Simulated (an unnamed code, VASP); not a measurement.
# CdH2Se2: VASP beside the unnamed code

Aim: how closely do two programs agree when they are given the same cell, functional and k mesh? The cell is generated by rule, not measured, and may not be a known phase. Of the first pair: The cell is taken from a series of runs on this material, whose earlier steps may have relaxed, scaled, displaced or heated it; both programs get it as it stands.

Program: the unnamed code. Level of theory: plane waves, with VASP 6.6.1 beside it; PBEsol. Results are calculated unless marked as measured.

### Step 1. The structure

It takes space group P-3m1 (No. 164, trigonal). Conventional cell: a = 4.323 Å, b = 4.323 Å, c = 5.900 Å, α = 90.00°, β = 90.00°, γ = 120.00°. Nearest to Cd lie 6 Se at 2.81 Å. H has 1 Se at 1.49 Å nearest. Nearest to Se lie 1 H at 1.49 Å and 3 Cd at 2.81 Å. Farther neighbours and most contacts between anions are not listed.

As a file:

```cif
data_structure
_symmetry_space_group_name_H-M 'P-3m1'
_symmetry_Int_Tables_number 164
_cell_length_a 4.3232
_cell_length_b 4.3232
_cell_length_c 5.9003
_cell_angle_alpha 90.000
_cell_angle_beta 90.000
_cell_angle_gamma 120.000
_cell_volume 95.50
loop_
_atom_site_label
_atom_site_type_symbol
_atom_site_symmetry_multiplicity
_atom_site_Wyckoff_symbol
_atom_site_fract_x
_atom_site_fract_y
_atom_site_fract_z
_atom_site_occupancy
Cd1 Cd 1 a 0.00000 0.00000 0.00000 1
H1 H 2 d 0.66667 0.33333 0.53009 1
Se1 Se 2 d 0.66667 0.33333 0.78233 1
```

### Step 2. The unnamed code: relaxation of cell and atoms, PBEsol, pair 1

The unnamed code runs on its default PAW (the set named soft_2) files.

The relaxed volume is the usual yardstick between codes: in a stiff, nearly cubic crystal its relative difference is about their pressure difference at one cell divided by the bulk modulus.

The input, input.yaml:

```yaml
crystal:
  lattice:
    - [4.3232023774, 3.0369e-06, 0.0]
    - [-2.1616038188, 3.7440015661, 0.0]
    - [0.0, 0.0, 5.9002745073]
  atoms:
    - { symbol: Cd, position: [0.0, 0.0, 0.0] }
    - { symbol: H, position: [0.6666666667, 0.3333333333, 0.5300927097] }
    - { symbol: H, position: [0.3333333333, 0.6666666667, 0.4699072903] }
    - { symbol: Se, position: [0.6666666667, 0.3333333333, 0.7823298315] }
    - { symbol: Se, position: [0.3333333333, 0.6666666667, 0.2176701685] }
kpoints:
  mp_grid: { grid: [6, 6, 4] }
hamiltonian:
  xc: pbesol
scf:
  occupations: { method: fixed }
output:
  forces: true
  stress: true
  eigenvalues: true
relax:
  adjacent_minimum: "off"
  f_tol: 0.001
  max_steps: 60
  cell: { stress_tol: 0.01 }
```

The run is started by

```
> dft run input.yaml --threads 8 --pin off --max-ram 14336MiB --backend cpu --events-out ev --progress --plain --runs-dir out
```

Numbers of over 12 decimals in the logs are rounded to 6 here.

Log:

```text
Engine: dft, x86_64-unknown-linux-gnu
Pseudopotentials: kind: paw
Pseudopotential: Cd, paw, valence charge 20, recommended cutoff 420 eV (normal), Cd.paw
Pseudopotential: H, paw, valence charge 1, recommended cutoff 420 eV (normal), H.paw
Pseudopotential: Se, paw, valence charge 16, recommended cutoff 420 eV (normal), Se.paw
Functional definition: PBEsol
  exchange = pbesol_x
  correlation = pbesol_c
Crystal: 5 atoms, lattice volume = 95.502 Å³
Basis set: ecut = 420 eV, 1873 PW (Γ), exchange–correlation on 60×60×80 points (8 copies of the dense FFT grid, shifted against one another)
Bands: 33, of which v1, the nominal top of the filled ones, is band 27 counted from 1 (26 counted from 0)
Symmetry: 12 space group operations
Space group: P-3m1 (ITA 164), of the structure as read, at distance tolerance 4.6e-5 Å
k-points: 24 of 144
Non-local potential: Cd, projectors of the file, l = 0: 3, l = 1: 2, l = 2: 2, l = 3: 1
Non-local potential: H, projectors of the file, l = 0: 2, l = 1: 1
Non-local potential: Se, projectors of the file, l = 0: 2, l = 1: 2, l = 2: 3, l = 3: 1
PAW form: soft (Blöchl's): semilocal exchange-correlation on the pseudo side does not see the compensation charge
PAW frozen core: Cd, regenerated for the run's functional, and the local potential with it (the file was generated under x = pbe(κ = 0.804, μ = 0.219515), c = pbe(β = 0.066725))
PAW frozen core: Se, regenerated for the run's functional, and the local potential with it (the file was generated under x = pbe(κ = 0.804, μ = 0.219515), c = pbe(β = 0.066725))
PAW one-centre angular grid: Cd, 590 points (default); XC on 64 Gauss nodes
PAW one-centre angular grid: H, 110 points (default); XC on 64 Gauss nodes
PAW one-centre angular grid: Se, 590 points (default); XC on 64 Gauss nodes
Initial density: superposition of atomic densities (neutral atoms: chi_scale 0, normalization atom), corrected by the library's trained network
Initial wavefunctions: pseudopotential atomic-orbital guess
Functional: x = pbesol(κ = 0.804, μ = 0.123457), c = pbesol(β = 0.046)
SCF iter   1: F=—  HF=-19064.452531 eV  |F-HF|=—  |Δ(HF+E_count)|=         —  Δρ=5.37e-3  dr2=2.35e-2  ethr=1.77e-3  ⟨swp⟩=4.8  Hψ=2629  notcnv=0  defer=89
preconditioner: auto → Resta (q_TF=auto, 2.481 Å⁻¹)  ε∞=3.9  [insulator: Δε(μ)=0.919 eV  Ē_g=11.435 eV  n_scr=22 (ndim 8)  ℏωp=19.4 eV  f_vac=0.141  ε∞_Penn≈3.9]
SCF iter   2: F=—  HF=-19064.446802 eV  |F-HF|=—  |Δ(HF+E_count)|=   5.73e-3  Δρ=2.42e-3  dr2=5.22e-3  ethr=4.36e-5  ⟨swp⟩=2.7  Hψ=1523  notcnv=0  defer=94
SCF iter   3: F=—  HF=-19064.445766 eV  |F-HF|=—  |Δ(HF+E_count)|=   1.04e-3  Δρ=5.11e-4  dr2=3.71e-4  ethr=9.67e-6  ⟨swp⟩=2.0  Hψ=1007  notcnv=0  defer=94
SCF iter   4: F=—  HF=-19064.445806 eV  |F-HF|=—  |Δ(HF+E_count)|=   3.95e-5  Δρ=1.88e-4  dr2=4.25e-5  ethr=6.87e-7  ⟨swp⟩=2.0  Hψ=1113  notcnv=0  defer=94
SCF iter   5: F=—  HF=-19064.445846 eV  |F-HF|=—  |Δ(HF+E_count)|=   4.07e-5  Δρ=5.23e-5  dr2=4.15e-6  ethr=7.87e-8  ⟨swp⟩=2.2  Hψ=1252  notcnv=0  defer=51
SCF iter   6: F=—  HF=-19064.445852 eV  |F-HF|=—  |Δ(HF+E_count)|=   6.05e-6  Δρ=2.52e-5  dr2=6.42e-7  ethr=7.69e-9  ⟨swp⟩=2.0  Hψ=1303  notcnv=0  defer=66
SCF iter   7: F=-19064.445854 eV  HF=-19064.445853 eV  |F-HF|=2.61e-7  |Δ(HF+E_count)|=   9.76e-7  Δρ=9.57e-6  dr2=9.96e-8  ethr=1.85e-10  ⟨swp⟩=9.8  Hψ=4138  notcnv=0
SCF 1 converged in 7 iterations: F = -19064.445854 eV  dr2 = 9.96e-8
  greatest PAW one-centre occupation: 1.000 electrons in one spin orbital (limit 2), on the Cd atom at site 0 (counted from 0), in its partial waves of l = 0
relax step   1: F+E_penalty+E_count = -19064.44585366 eV  Δ(F+E_penalty+E_count) = +0.000e0 eV  max|allowed force component| = 2.332e-3 eV/Å  Δτ_max = 0.0000 Å  P = -0.003 GPa  Ω = 95.502 Å³  (7 SCF iters, dr2 threshold 1.00e-7 eV, accepted)
[...]
relax step   2: F+E_penalty+E_count = -19064.44585674 eV  Δ(F+E_penalty+E_count) = -3.082e-6 eV  max|allowed force component| = 1.057e-3 eV/Å  Δτ_max = 0.0004 Å  P = -0.005 GPa  Ω = 95.493 Å³  energy of the carried Pulay correction = +3.167e-6 eV  (6 SCF iters, dr2 threshold 3.40e-10 eV, rejected (line search))
[...]
relax step   3: F+E_penalty+E_count = -19064.44585575 eV  Δ(F+E_penalty+E_count) = -2.091e-6 eV  max|allowed force component| = 3.263e-4 eV/Å  Δτ_max = 0.0001 Å  P = -0.001 GPa  Ω = 95.498 Å³  energy of the carried Pulay correction = +1.723e-6 eV  (7 SCF iters, accepted)
[...]
relax step   4: F+E_penalty+E_count = -19064.44585356 eV  Δ(F+E_penalty+E_count) = +2.184e-6 eV  max|allowed force component| = 3.243e-4 eV/Å  Δτ_max = 0.0000 Å  P = -0.001 GPa  Ω = 95.498 Å³  stress off target by 6.14e-3 GPa  SCF on the basis re-selected at this cell (its energy is not comparable with the rows above)  (5 SCF iters)
basis re-selected at this cell: Δ(F+E_penalty+E_count) = +2.184e-6 eV, ΔP = +0.000 GPa vs the last step (what re-selecting the basis moved, of the pressure what is left beyond the Pulay correction that the steps carried, after the strain that the cell walked since its last selection, with what the two solves' SCF thresholds leave and, on support functions, any second-order correction that the steps lacked; it is no m [...]
SCF converged after 5 iterations
Free energy (F): -19064.445854 eV
Harris-Foulkes:  -19064.445854 eV  (|F-HF|=7.28e-12)
Internal energy: -19064.445854 eV  (E = F + TS)
E sigma→0 (E₀):  -19064.445854 eV
Fermi energy:    6.113096 eV
--- Per-component energies (eV) ---
  E_band       = -1355.648659
  E_kinetic    = 766.930201
  E_local      = -9749.536736  (includes V_loc(G=0)·N_el)
  E_nonlocal   = -1144.946465
  E_hartree    = 4658.104672
  E_xc         = -398.205057
  E_vxc        = -438.109420  (∫ρ·V_xc dr)
  E_paw        = -7751.171762  (= ΣΔE_a)
  E_vpaw       = -106.192159  (= ΣTr[D̂ρ^β])
  E_aug_tail   = -0.003408  (compensation charges beyond the density's cutoff)
  E_ewald      = -5447.976159
  E_core_change = 2.358861  (= ΣΔE_core)
  E_smearing   = -0.000000  (= −TS)
  E_closure    = -0.000000  (closes the sum)
  Σ components = -19064.445854   (vs F -19064.445854, Δ=0.00e0)
--- Forces (eV/Å), atoms counted from 1 ---
  atom   1  Cd     0.00000000    -0.00000000     0.00000000
  atom   2  H     -0.00000000    -0.00000000     0.00032432
  atom   3  H      0.00000000     0.00000000    -0.00032432
  atom   4  Se    -0.00000000     0.00000000    -0.00022133
  atom   5  Se     0.00000000    -0.00000000     0.00022133
  max |Σ_I F_I| component: 3.49e-18 eV/Å
--- Stress (GPa, compression-positive) ---
        0.001225      -0.000000      -0.000000
       -0.000000       0.001225       0.000000
       -0.000000       0.000000      -0.006136
  P = ⅓ Tr σ = -0.0012 GPa (-0.012 kbar)
--- Band table (eV; the first three rows and the last of 24) ---
  k-point 0: bands = [... 23 lower, 5.3302, 5.3302, 5.4098, 5.4098, 7.0347, 8.3233, 11.7299, 12.0499, ... 2 higher]
  k-point 1: bands = [... 23 lower, 5.2169, 5.2169, 5.5529, 5.5529, 7.6015, 8.7030, 11.2308, 11.7477, ... 2 higher]
  k-point 2: bands = [... 23 lower, 5.1642, 5.1642, 5.6359, 5.6359, 8.4692, 9.2109, 9.8648, 11.5132, ... 2 higher]
  k-point 23: bands = [... 23 lower, 1.7457, 3.8815, 5.0404, 5.0404, 9.9826, 9.9826, 10.2072, 12.5575, ... 2 higher]
--- Relaxed structure (3 steps of the walk, 2 accepted, 1 SCFs on fresh bases) ---
  F+E_penalty+E_count = -19064.44585356 eV   max|allowed force component| = 3.243e-4 eV/Å   (the final SCF, on the basis selected at the relaxed cell)
  cell:  # Å, volume = 95.4975 Å³
    - [4.323203, 3.0369392101890084e-6, 0]
    - [-2.161604, 3.744002, 0]
    - [0, 0, 5.899975]
  atoms:
    - { symbol: Cd, position: [0, 0, 0] }
    - { symbol: H, position: [0.666667, 0.333333, 0.530072] }
    - { symbol: H, position: [0.333333, 0.666667, 0.469928] }
    - { symbol: Se, position: [0.666667, 0.333333, 0.782306] }
    - { symbol: Se, position: [0.333333, 0.666667, 0.217694] }
```

Elapsed: 1.2 s, on 8 threads of AMD EPYC 9R45 (Zen 5), shared host; peak memory 0.57 GiB.

### Step 3. VASP: relaxation of cell and atoms, PBEsol, pair 1

The same cell, functional and mesh now go to VASP, with its own data sets.

Lines of VASP's logs that name or quote its potential files are left out.

The input, INCAR:

```
SYSTEM = CdH2Se2
PREC = Accurate
ENCUT = 500
EDIFF = 1E-07
NELM = 120
ISMEAR = 0
SIGMA = 0.01
LREAL = .FALSE.
ALGO = Normal
GGA = PS
NBANDS = 19
LORBIT = 11
LWAVE = .FALSE.
LCHARG = .FALSE.
ISIF = 3
IBRION = 2
NSW = 80
EDIFFG = -0.005
LASPH = .TRUE.
GGA_COMPAT = .FALSE.
NELMIN = 4
EFERMI = MIDGAP
KPAR = 4
```

The input, POSCAR:

```
CdH2Se2
1.0
    4.3232020000      0.0000030000      0.0000000000
   -2.1616040000      3.7440020000      0.0000000000
    0.0000000000      0.0000000000      5.9002750000
Cd H Se
1 2 2
Direct
    0.0000000000      0.0000000000      0.0000000000
    0.6666666667      0.3333333333      0.5300927499
    0.3333333333      0.6666666667      0.4699072501
    0.6666666667      0.3333333333      0.7823298067
    0.3333333333      0.6666666667      0.2176701933
```

The input, KPOINTS:

```
Automatic mesh
0
Gamma
6 6 4
0 0 0
```

Potentials, in the order of the species: Cd, H and Se (PBE family, release 64).

The run is started by

```
> mpirun -np 4 vasp_std
```

Log:

```text
[banner, memory and clock lines left out]
running    4 mpi-ranks, on    1 nodes
 distrk:  each k-point on    1 cores,    4 groups
 distr:  one band on    1 cores,    1 groups

 POSCAR found type information on POSCAR CdH Se
 POSCAR found :  3 types and       5 ions
|                                                                             |
|               ----> ADVICE to this user running VASP <----                  |
|                                                                             |
|     You enforced a specific xc type in the INCAR file but a different       |
|     [... a line on the potential file left out ...]
|     I HOPE YOU KNOW WHAT YOU ARE DOING!                                     |
|                                                                             |

 LDA part: xc-table for (Slater+PW92), standard interpolation
 POSCAR, INCAR and KPOINTS ok, starting setup
 FFT: planning ... GRIDC
 FFT: planning ... GRID_SOFT
 FFT: planning ... GRID
 WAVECAR not read
 entering main loop
       N       E                     dE             d eps       ncg     rms          rms(c)
DAV:   1     0.148500039474E+03    0.14850E+03   -0.11821E+04   912   0.116E+03
DAV:   2    -0.729545974174E+01   -0.15580E+03   -0.15088E+03  1072   0.264E+02
DAV:   3    -0.166876276528E+02   -0.93922E+01   -0.93413E+01  1109   0.654E+01
DAV:   4    -0.167713449092E+02   -0.83717E-01   -0.83683E-01  1042   0.587E+00
DAV:   5    -0.167718983775E+02   -0.55347E-03   -0.55345E-03  1088   0.462E-01    0.795E+00
DAV:   6    -0.162220067742E+02    0.54989E+00   -0.10728E+00  1004   0.131E+01    0.594E+00
DAV:   7    -0.161518913022E+02    0.70115E-01   -0.53939E-01  1020   0.455E+00    0.239E+00
DAV:   8    -0.161485252900E+02    0.33660E-02   -0.72654E-02   948   0.313E+00    0.508E-01
DAV:   9    -0.161481055166E+02    0.41977E-03   -0.92467E-03   998   0.125E+00    0.116E-01
DAV:  10    -0.161479699465E+02    0.13557E-03   -0.10665E-03  1018   0.336E-01    0.372E-02
DAV:  11    -0.161480315555E+02   -0.61609E-04   -0.28724E-04  1066   0.142E-01    0.300E-02
DAV:  12    -0.161480249820E+02    0.65735E-05   -0.40173E-05  1050   0.643E-02    0.927E-03
DAV:  13    -0.161480282417E+02   -0.32597E-05   -0.89643E-06   981   0.212E-02    0.269E-03
DAV:  14    -0.161480285267E+02   -0.28500E-06   -0.65958E-07  1132   0.493E-03    0.131E-03
DAV:  15    -0.161480285790E+02   -0.52278E-07   -0.14352E-07   783   0.264E-03
   1 F= -.16148029E+02 E0= -.16148029E+02  d E =-.161480E+02
[...]
2 F= -.16147965E+02 E0= -.16147965E+02  d E =0.631968E-04
[...]
3 F= -.16148258E+02 E0= -.16148258E+02  d E =-.229161E-03
 curvature:  -0.24 expect dE=-0.339E-04 dE for cont linesearch -0.537E-08
 trial: gam= 0.13923 g(F)=  0.628E-04 g(S)=  0.795E-04 ort = 0.472E-05 (trialstep = 0.893E+00)
 search vector abs. value=  0.163E-03
 bond charge predicted
       N       E                     dE             d eps       ncg     rms          rms(c)
DAV:   1    -0.161487764336E+02   -0.51867E-03   -0.12218E-02   945   0.104E+00    0.143E-01
DAV:   2    -0.161483950595E+02    0.38137E-03   -0.10643E-03   976   0.390E-01    0.602E-02
DAV:   3    -0.161483420152E+02    0.53044E-04   -0.11877E-04  1021   0.907E-02    0.473E-02
DAV:   4    -0.161483313211E+02    0.10694E-04   -0.16294E-05  1012   0.259E-02    0.777E-03
DAV:   5    -0.161483305001E+02    0.82093E-06   -0.23817E-06   960   0.179E-02    0.353E-03
DAV:   6    -0.161483304310E+02    0.69114E-07   -0.27021E-07   894   0.508E-03
   4 F= -.16148330E+02 E0= -.16148330E+02  d E =-.726910E-04
 trial-energy change:   -0.000073  1 .order   -0.000072   -0.000128   -0.000017
 step:   1.0294(harm=  1.0294)  dis= 0.00102  next Energy=   -16.148331 (dE=-0.736E-04)
 reached required accuracy - stopping structural energy minimisation
```

From OUTCAR (step 3):

```text
ion  position               nearest neighbor table
   1  0.000  0.000  0.000-   4 2.81   5 2.81   5 2.81   4 2.81   4 2.81   5 2.81
   2  0.667  0.333  0.530-   4 1.49
   3  0.333  0.667  0.470-   5 1.49
   4  0.667  0.333  0.782-   2 1.49   1 2.81   1 2.81   1 2.81
   5  0.333  0.667  0.218-   3 1.49   1 2.81   1 2.81   1 2.81

  LATTYP: Found a hexagonal cell.
 ALAT       =     4.3232020000
 C/A-ratio  =     1.3647928087

 Subroutine GETGRP returns: Found 12 space group operations
 (whereof 12 operations were pure point group operations)

The static configuration has the point symmetry D_3d.

 Found     24 irreducible k-points:

   k-points           NKPTS =     24   k-points in BZ     NKDIM =     24   number of bands    NBANDS=     19

   dimension x,y,z NGX =    32 NGY =   32 NGZ =   48
   dimension x,y,z NGXF=    64 NGYF=   64 NGZF=   96

   ENCUT  =  500.0 eV  36.75 Ry    6.06 a.u.   7.88  7.88 10.76*2*pi/ulx,y,z

   NELECT =      26.0000    total number of electrons

 k-points in reciprocal lattice and weights: Automatic mesh
   0.00000000  0.00000000  0.00000000       0.007
   0.16666667  0.00000000  0.00000000       0.042
   0.33333333  0.00000000  0.00000000       0.042
   0.50000000  0.00000000  0.00000000       0.021
   0.16666667  0.16666667  0.00000000       0.042
   0.33333333  0.16666667  0.00000000       0.083
   0.33333333  0.33333333  0.00000000       0.014
   0.00000000  0.00000000  0.25000000       0.014
   0.16666667  0.00000000  0.25000000       0.042
[...]
0.33333333  0.16666667  0.50000000       0.083
   0.33333333  0.33333333  0.50000000       0.014

 average (electrostatic) potential at core
       1 -39.9295       2 -36.2226       3 -36.2226       4 -56.5761       5 -56.5761

 E-fermi :   1.4396

 k-point     1 :       0.0000    0.0000    0.0000
  band No.  band energies     occupation
    ...
      9      -2.3574      2.00000
     10       0.2154      2.00000
     11       0.2154      2.00000
     12       0.2840      2.00000
     13       0.2840      2.00000
     14       1.8938      0.00000
     15       3.2112      0.00000
     16       6.5863      0.00000
     17       6.9152      0.00000
     18       6.9152      0.00000
    ...

 k-point     2 :       0.1667    0.0000    0.0000
  band No.  band energies     occupation
    ...
      9      -2.4650      2.00000
     10      -1.2871      2.00000
     11      -0.4922      2.00000
     12      -0.1447      2.00000
     13       0.7513      2.00000
     14       3.2839      0.00000
     15       3.9678      0.00000
     16       5.3268      0.00000
     17       7.3157      0.00000
     18       7.6708      0.00000
    ...

 k-point     3 :       0.3333    0.0000    0.0000
  band No.  band energies     occupation
    ...
      9      -2.9303      2.00000
     10      -2.5020      2.00000
     11      -1.1449      2.00000
     12      -1.0687      2.00000
     13       0.9463      2.00000
     14       3.6828      0.00000
     15       4.6698      0.00000
     16       5.6200      0.00000
     17       7.0423      0.00000
     18       7.4611      0.00000
    ...

  Total        0.0116279      0.0116279     -0.0134248     -0.0000000      0.0000000      0.0000000
  in kB        0.1944173      0.1944174     -0.2244608     -0.0000000      0.0000000      0.0000000
  external PRESSURE =       0.0547913 kB  Pullay stress =       0.0000000 kB

  energy-cutoff  :      500.00
  volume of cell :       95.82
      direct lattice vectors                 reciprocal lattice vectors
     4.328067289  0.000003003 -0.000000000     0.231049920  0.133396945  0.000000000
    -2.164036649  3.748215465  0.000000000    -0.000000185  0.266793520  0.000000000
    -0.000000000 -0.000000000  5.906878420     0.000000000  0.000000000  0.169294157

 POSITION                                       TOTAL-FORCE (eV/Angst)
 -----------------------------------------------------------------------------------
      2.16403      3.74822     -0.00000         0.000000      0.000000     -0.000000
      2.16403      1.24941      3.12990         0.000000      0.000000     -0.003521
     -0.00000      2.49881      2.77698        -0.000000     -0.000000      0.003521
      2.16403      1.24941      4.62091         0.000000      0.000000     -0.001916
     -0.00000      2.49881      1.28597        -0.000000     -0.000000      0.001916
 -----------------------------------------------------------------------------------
    total drift:                                0.000000     -0.000000     -0.000000

  FREE ENERGIE OF THE ION-ELECTRON SYSTEM (eV)
  ---------------------------------------------------
  free  energy   TOTEN  =       -16.1483304310 eV

  energy  without entropy=      -16.1483304310  energy(sigma->0) =      -16.14833043

 reached required accuracy - stopping structural energy minimisation

 total charge
# of ion       s       p       d       tot
------------------------------------------
    1        0.395   0.270   9.570  10.235
    2        0.502   0.026   0.000   0.528
    3        0.502   0.026   0.000   0.528
    4        1.456   2.390   0.038   3.883
    5        1.456   2.390   0.038   3.883
--------------------------------------------------
tot          4.311   5.101   9.646  19.058

[... 3 further parts left out ...]
```

### Step 4. Differences

Known differences besides the potentials themselves: fixed occupations in the unnamed code, narrow Gaussian smearing in VASP; the data sets hold 54 valence electrons in the unnamed code (on its default PAW (the set named soft_2) files) and 26 in VASP; the cutoff is 420 eV in the unnamed code and 500 eV in VASP; the unnamed code makes its cores anew for this functional, VASP keeps those of its PBE data sets; the unnamed code adds a Pulay correction to the stress that steers its cell, VASP none. Total energies have different zeros and are not compared.

The two programs side by side:

```
                                         quantity  unnamed  VASP  difference
                                      volume (Å³)   95.50  95.82     -0.34 %
edge a after relaxation, in the typed setting (Å)   4.323  4.328     -0.11 %
edge c after relaxation, in the typed setting (Å)   5.900  5.907     -0.12 %
```

(Part 1 of 2 ends here.)

[Lines on the potential files, build, host, timing and source positions are cut from VASP's logs without a mark.]

[Logs are printed without paths, hosts, clocks, repeated set-up lines and the standing remarks that a program may print on its own settings, such as how far it seeks lower states.]

[Hosts, paths, dates, database ids (printed as entryN), source tags and the programs' standing remarks are cut or masked in the printed files.]

[VASP runs that did not converge can be left out without a line of their own.]
